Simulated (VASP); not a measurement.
SiC (relaxed from the wurtzite structure, space group P6_3mc) is relaxed at rising pressure, each step from the one before. Symmetry mostly holds the structure type, and other phases were not tried. The mesh follows the cell, and a change of mesh leaves a small step in the series.

Here is the system:

```
CELL_PARAMETERS angstrom
      3.07807     0.00000     0.00000
     -1.53904     2.66569     0.00000
      0.00000     0.00000     5.04894
ATOMIC_POSITIONS crystal
  Si 0.33333 0.66667 0.99954
  Si 0.66667 0.33333 0.49954
  C  0.33333 0.66667 0.37546
  C  0.66667 0.33333 0.87546
```

Computed with PBEsol GGA, VASP's PBE PAW potentials (set 64) (plane waves; VASP). Settings: 620 eV cut-off, 8×8×5 Γ-centred mesh, Gaussian smearing of 0.050 eV, potentials Si C.

```tsv
P (GPa)	V (Å³/atom)	H − H(0) (eV/atom)	space group	k-mesh
0	10.36	0.000	P6_3mc	8×8×5
5	?	?	P6_3mc	8×8×5
10	9.93	0.633	P6_3mc	8×8×5
20	9.58	1.242	P6_3mc	8×8×5
30	9.28	1.830	P6_3mc	9×9×5
45	?	?	P6_3mc	9×9×5
```

Q: Fill in the missing entries.

A: 
- 5, V (Å³/atom): 10.13
- 5, H − H(0) (eV/atom): 0.320
- 45, V (Å³/atom): 8.89
- 45, H − H(0) (eV/atom): 2.681

Pressures at which the relaxation failed are left out.

The structure was generated: SiC was put into the wurtzite type (P6_3mc), which need not be its known phase.
